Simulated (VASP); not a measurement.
Level of theory: exact exchange on PBE orbitals, VASP's PBE PAW potentials (set 64) (plane waves; VASP).

VASP input:

File POSCAR:
```
BAs
3.4244490
  0.0000000000   0.7071067491   0.7071067491
  0.7071067491   0.0000000000   0.7071067491
  0.7071067491   0.7071067491   0.0000000000
B As
1 1
Cartesian
  0.0000000000   0.0000000000   0.0000000000
  0.3535533746   0.3535533746   0.3535533746
```

### KPOINTS
```
K-points
0
Gamma
  4 4 4
0 0 0
```

INCAR:
```
! general
SYSTEM  =BAs
PREC    =Normal
ENCUT   =500
LREAL   =F
LASPH   =T
ISYM    =3

! electronic loop
EDIFF   =1E-8
NELM    =1
ALGO    =Eigenval

! smearing
ISMEAR  =0
SIGMA   =0.01

! functional
GGA     =PE
AGGAC   =0.0
ALDAC   =0.0
LHFCALC =T
AEXX    =1.0
PRECFOCK=Normal

! output
LWAVE   =F
LCHARG  =F
```

POTCAR, in this order: B_GW As_GW (PBE.64 set). Program: vasp_std. Read from the step before: WAVECAR.

What VASP printed:

**OUTCAR**
```
 ion  position               nearest neighbor table
   1  0.000  0.000  0.000-   2 2.10   2 2.10   2 2.10   2 2.10
   2  0.250  0.250  0.250-   1 2.10   1 2.10   1 2.10   1 2.10
  LATTYP: Found a face centered cubic cell.
 ALAT       =     4.8429020000
 Subroutine PRICEL returns:
 Original cell was already a primitive cell.
 Subroutine GETGRP returns: Found 24 space group operations
The static configuration has the point symmetry T_d .
The dynamic configuration has the point symmetry T_d .
 Subroutine INISYM returns: Found 24 space group operations
 Subroutine IBZKPT returns following result:
 Found      8 irreducible k-points:

 Following reciprocal coordinates:
            Coordinates               Weight
  0.000000  0.000000  0.000000      1.000000
  0.250000  0.000000  0.000000      8.000000
  0.500000  0.000000  0.000000      4.000000
  0.250000  0.250000  0.000000      6.000000
  0.500000  0.250000  0.000000     24.000000
 -0.250000  0.250000  0.000000     12.000000
  0.500000  0.500000  0.000000      3.000000
 -0.250000  0.500000  0.250000      6.000000
 Subroutine IBZKPT_HF returns following result:
   k-points           NKPTS =      8   k-points in BZ     NKDIM =     64   number of bands    NBANDS=      8
   number of dos      NEDOS =    301   number of ions     NIONS =      2
   total plane-waves  NPLWV =   8000
   dimension x,y,z NGX =    20 NGY =   20 NGZ =   20
   dimension x,y,z NGXF=    40 NGYF=   40 NGZF=   40
   ions per type =               1   1
   PREC   = normal    normal or accurate (medium, high low for compatibility)
   ISTART =      1    job   : 0-new  1-cont  2-samecut
   ICHARG =      0    charge: 1-file 2-atom 10-const
   ISPIN  =      1    spin polarized calculation?
   LNONCOLLINEAR =      F non collinear calculations
   LSORBIT =      F    spin-orbit coupling
   INIWAV =      1    electr: 0-lowe 1-rand  2-diag
   ENCUT  =  500.0 eV  36.75 Ry    6.06 a.u.   6.24  6.24  6.24*2*pi/ulx,y,z
   NELM   =      1;   NELMIN=  2; NELMDL=  0     # of ELM steps
   EDIFF  = 0.1E-07   stopping-criterion for ELM
   LREAL  =      F    real-space projection
   NLSPLINE    = F    spline interpolate recip. space projectors
   LMAXMIX     =    2 max onsite mixed and CHGCAR
   VOSKOWN=      0    Vosko Wilk Nusair interpolation
   EDIFFG = 0.1E-06   stopping-criterion for IOM
   NSW    =      0    number of steps for IOM
   NBLOCK =      1;   KBLOCK =      1    inner block; outer block
   IBRION =     -1    ionic relax: 0-MD 1-quasi-New 2-CG
   NFREE  =      0    steps in history (QN), initial steepest desc. (CG)
   ISIF   =      0    stress and relaxation
   ISYM   =      3    0-nonsym 1-usesym 2-fastsym
   TEIN   =    0.0    initial temperature
   TEBEG  =    0.0;   TEEND  =   0.0 temperature during run
   SMASS  =  -3.00    Nose mass-parameter (am)
   PSTRESS=    0.0 pullay stress
   NELECT =       8.0000    total number of electrons
   EFERMI =   0.00;   METHOD = LEGACY
   ISMEAR =     0;   SIGMA  =   0.01  broadening in eV -4-tet -1-fermi 0-gaus
   IALGO  =      3    algorithm
   LDIAG  =      T    sub-space diagonalisation (order eigenvalues)
   IMIX   =      1    mixing-type and parameters
     AMIX     =   0.40;   BMIX     =  1.00
     AMIX_MAG =   1.60;   BMIX_MAG =  1.00
     AMIN     =   0.10
   GGA     = PE    functional components
   VOSKOWN =     0    Vosko Wilk Nusair interpolation
   LHFCALC =     T    Hartree Fock is set to
   NKREDX  =     1    reduce k-point grid by
   AEXX    =    1.0000 exact exchange contribution
   HFSCREEN=    0.0000 screening length (either q_TF or 0.3 A-1)
   HFRCUT  =    0.0000 spherical cutoff for potential kernel
   AGGAX   =    0.0000 GGA exchange part
   ALDAC   =    0.0000 LDA correlation
   AGGAC   =    0.0000 GGA correlation
...
```

**OSZICAR**
```
       N       E                     dE             d eps       ncg     rms          rms(c)
EIG:   1    -0.190395370202E+02   -0.19040E+02    0.00000E+00     0   0.000E+00
   1 F= -.19039537E+02 E0= -.19039537E+02  d E =-.622024E-34
```

**OUTCAR**
```
------------------------ aborting loop because EDIFF is reached ----------------------------------------
  volume of cell :       28.40
      direct lattice vectors                 reciprocal lattice vectors
     0.000000000  2.421451000  2.421451000    -0.206487763  0.206487763  0.206487763
     2.421451000  0.000000000  2.421451000     0.206487763 -0.206487763  0.206487763
     2.421451000  2.421451000  0.000000000     0.206487763  0.206487763 -0.206487763
  FREE ENERGIE OF THE ION-ELECTRON SYSTEM (eV)
  ---------------------------------------------------
  free  energy   TOTEN  =       -19.0395370202 eV

  energy  without entropy=      -19.0395370202  energy(sigma->0) =      -19.03953702

  exchange ACFDT corr.  =         0.00000000  see jH, gK, PRB 81, 115126
```
(Selected blocks of OUTCAR.)

OUTCAR:
```
 val. band max:        4.0604621077   @ k =   0.0000   0.0000   0.0000

 cond. band min:      11.4262325488   @ k =   0.5000   0.5000   0.0000


 Fermi energy:         5.8391971850

 k-point     1 :       0.0000    0.0000    0.0000
  band No.  band energies     occupation
      1     -17.1221      2.00000
      2       4.0605      2.00000
      3       4.0605      2.00000
      4       4.0605      2.00000
      5      13.7541      0.00000
      6      13.7541      0.00000
      7      13.7541      0.00000
      8      15.8806      0.00000

 k-point     2 :       0.2500    0.0000    0.0000
  band No.  band energies     occupation
      1     -15.7660      2.00000
      2      -2.5212      2.00000
      3       2.6211      2.00000
      4       2.6211      2.00000
      5      13.5832      0.00000
      6      15.5113      0.00000
      7      15.5113      0.00000
      8      19.8761      0.00000

 k-point     3 :       0.5000    0.0000    0.0000
  band No.  band energies     occupation
      1     -13.2065      2.00000
      2      -8.0273      2.00000
      3       1.6255      2.00000
      4       1.6255      2.00000
      5      13.0859      0.00000
      6      15.6781      0.00000
      7      15.6781      0.00000
      8      20.8695      0.00000

 k-point     4 :       0.2500    0.2500    0.0000
  band No.  band energies     occupation
      1     -15.2926      2.00000
      2      -1.5180      2.00000
      3       0.5796      2.00000
      4       0.5796      2.00000
      5      11.7543      0.00000
      6      15.4292      0.00000
      7      19.0430      0.00000
      8      19.0430      0.00000

 k-point     5 :       0.5000    0.2500    0.0000
  band No.  band energies     occupation
      1     -12.6172      2.00000
      2      -6.6803      2.00000
      3      -2.0690      2.00000
      4      -0.1294      2.00000
      5      12.7032      0.00000
      6      17.2822      0.00000
      7      19.0242      0.00000
...
```

This step gives the energy with exact exchange only; it holds no correlation energy.

The compound is BAs in the zinc blende structure. This cell is one point of a volume scan, at 1.04 of the reference volume. The k-mesh is coarse (spacing up to 0.56 per Å, 2π included), so the numbers may not be converged in it.
